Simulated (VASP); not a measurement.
Method: r2SCAN meta-GGA, VASP's PBE PAW potentials (set 64) (plane waves; VASP).

VASP input:

### POSCAR
```
BaF2
3.1128770
  0.0000000000   0.9999999653   0.9999999653
  0.9999999653   0.0000000000   0.9999999653
  0.9999999653   0.9999999653   0.0000000000
Ba F
1 2
Cartesian
  0.0000000000   0.0000000000   0.0000000000
  0.4999999826   0.4999999826   0.4999999826
  1.4999999479   1.4999999479   1.4999999479
```

### INCAR
```
SYSTEM  =  BaF2
PREC  =  Accurate; ENCUT  =  520; LREAL  =  .False.
LASPH  =  .True.; NBANDS  =  48
EDIFF  =  1E-7; NELM  =  100; ALGO  =  Normal
LMAXMIX  =  4; LMIXTAU  =  .True.
ISMEAR  =  0; SIGMA  =  0.01
METAGGA  =  R2SCAN
LWAVE  =  .False.; LCHARG  =  .False.; NEDOS  =  1001
LOPTICS  =  .True.; LPEAD  =  .True.; CSHIFT  =  0.1
```

KPOINTS:
```
kpoints
0
gamma
  8 8 8
0 0 0
```

POTCAR, in this order: Ba_sv F (PBE.64 set). Program: vasp_std.

Problem. What does the run give for the energy per atom (σ→0)?

Solution. 
```json
{
  "energy per atom (σ→0)": "-15.021 eV/atom"
}
```

**OSZICAR**
```
...
DAV:  16    -0.450639425460E+02   -0.13266E-05   -0.58069E-06  3160   0.114E-02    0.470E-03
DAV:  17    -0.450639933146E+02   -0.50769E-04   -0.14387E-05  2976   0.181E-02    0.754E-03
DAV:  18    -0.450639928155E+02    0.49907E-06   -0.88616E-07  3160   0.459E-03    0.377E-03
DAV:  19    -0.450639957301E+02   -0.29146E-05   -0.66423E-07  3080   0.384E-03    0.275E-03
DAV:  20    -0.450639958744E+02   -0.14421E-06   -0.58657E-08  3048   0.122E-03    0.159E-03
DAV:  21    -0.450639958650E+02    0.93887E-08   -0.49271E-08  2840   0.107E-03
   1 F= -.45063996E+02 E0= -.45063996E+02  d E =-.741244E-16
 imaginary and real dielectric function
```

The compound is BaF2 in the fluorite structure. It was relaxed first.
